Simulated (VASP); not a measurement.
Level of theory: PBE GGA, VASP's PBE PAW potentials (set 64) (plane waves; VASP).

A VASP calculation is set up with these files.

### KPOINTS
```
Automatic mesh
0
Gamma
4 4 1
0 0 0
```

File POSCAR:
```
MgO slab of MgO/Ta
1.0
  6.6565940000   0.0000000000   0.0000000000
  0.0000000000   6.6565940000   0.0000000000
  0.0000000000   0.0000000000  21.3150000000
O Mg
20 20
Cartesian
  1.3313188000   5.9909346000   7.5000024750
  1.3313188000   5.9909346000  11.7099920700
  0.6656594000   1.3313188000   9.6050079300
  0.6656594000   1.3313188000  13.8149975250
  2.6626376000   1.9969782000   7.5000024750
  2.6626376000   1.9969782000  11.7099920700
  1.9969782000   3.9939564000   9.6050079300
  1.9969782000   3.9939564000  13.8149975250
  3.9939564000   4.6596158000   7.5000024750
  3.9939564000   4.6596158000  11.7099920700
  3.3282970000   0.0000000000   9.6050079300
  3.3282970000   0.0000000000  13.8149975250
  5.3252752000   0.6656594000   7.5000024750
  5.3252752000   0.6656594000  11.7099920700
  4.6596158000   2.6626376000   9.6050079300
  4.6596158000   2.6626376000  13.8149975250
  0.0000000000   3.3282970000   7.5000024750
  0.0000000000   3.3282970000  11.7099920700
  5.9909346000   5.3252752000   9.6050079300
  5.9909346000   5.3252752000  13.8149975250
  0.6656594000   1.3313188000   7.5000024750
  1.3313188000   5.9909346000   9.6050079300
  0.6656594000   1.3313188000  11.7099920700
  1.3313188000   5.9909346000  13.8149975250
  1.9969782000   3.9939564000   7.5000024750
  2.6626376000   1.9969782000   9.6050079300
  1.9969782000   3.9939564000  11.7099920700
  2.6626376000   1.9969782000  13.8149975250
  3.3282970000   0.0000000000   7.5000024750
  3.9939564000   4.6596158000   9.6050079300
  3.3282970000   0.0000000000  11.7099920700
  3.9939564000   4.6596158000  13.8149975250
  4.6596158000   2.6626376000   7.5000024750
  5.3252752000   0.6656594000   9.6050079300
  4.6596158000   2.6626376000  11.7099920700
  5.3252752000   0.6656594000  13.8149975250
  5.9909346000   5.3252752000   7.5000024750
  0.0000000000   3.3282970000   9.6050079300
  5.9909346000   5.3252752000  11.7099920700
  0.0000000000   3.3282970000  13.8149975250
```

### INCAR
```
SYSTEM = MgO slab of MgO/Ta
PREC = Normal; ENCUT = 450; LREAL = Auto
LASPH = .True.; SYMPREC = 1E-4
EDIFF = 1E-5; NELM = 100; NELMIN = 4
ALGO = Normal
ISMEAR = 0; SIGMA = 0.05
GGA = PE
IBRION = 2; NSW = 70; ISIF = 2
EDIFFG = -0.03
LWAVE = .True.; LCHARG = .False.
DIPOL = 0.5 0.5 0.5
LDIPOL = .True.; IDIPOL = 3
```

POTCAR, in this order: O Mg (PBE.64 set). Program: vasp_std.

Q: What will the output report for the number of irreducible k-points (NKPTS), largest plane-wave count, number of space-group operations, FFT grid (NGX, NGY, NGZ)?

A: 
- number of irreducible k-points (NKPTS): 6
- largest plane-wave count: 20573
- number of space-group operations: 8
- FFT grid (NGX, NGY, NGZ): 36 × 36 × 112

The cell is a thin slab with vacuum, built from MgO (rock salt).
